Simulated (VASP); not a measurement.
Consider the following.

```yaml
crystal:
  lattice:
    - [0.00000, 2.94398, 2.94398]
    - [2.94398, 0.00000, 2.94398]
    - [2.94398, 2.94398, 0.00000]
  atoms:
    - { symbol: Hg, position: [0.00000, 0.00000, 0.00000] }
    - { symbol: S, position: [0.25000, 0.25000, 0.25000] }
```

Calculation: PBEsol GGA, VASP's PBE PAW potentials (set 64) (plane waves; VASP). Settings: 530 eV cut-off, 10×10×10 Γ-centred mesh, first-order Methfessel-Paxton smearing of 0.10 eV, potentials Hg S.

Finite-difference elastic constants of metals are sensitive to mesh and smearing; shear constants can be off by tens of GPa.

Task: Give the elastic stiffness tensor with the ions relaxed (GPa, in the frame of the cell).

Result: 
|  | xx | yy | zz | yz | xz | xy |
|---|---|---|---|---|---|---|
| xx | 71.0 | 54.9 | 54.9 | 0.0 | 0.0 | 0.0 |
| yy | 54.9 | 71.0 | 54.9 | 0.0 | 0.0 | 0.0 |
| zz | 54.9 | 54.9 | 71.0 | 0.0 | 0.0 | 0.0 |
| yz | 0.0 | 0.0 | 0.0 | 24.4 | 0.0 | 0.0 |
| xz | 0.0 | 0.0 | 0.0 | 0.0 | 24.4 | 0.0 |
| xy | 0.0 | 0.0 | 0.0 | 0.0 | 0.0 | 24.4 |

Task: What does the run give for the Hill bulk modulus, Hill shear modulus, Young's modulus, Poisson's ratio?

Result: 
- Hill bulk modulus = 60.2 GPa
- Hill shear modulus = 157 kbar
- Young's modulus = 43.3 GPa
- Poisson's ratio = 0.380

The compound is HgS in the zinc blende structure, metacinnabar; cinnabar is the stable form. It was relaxed first.
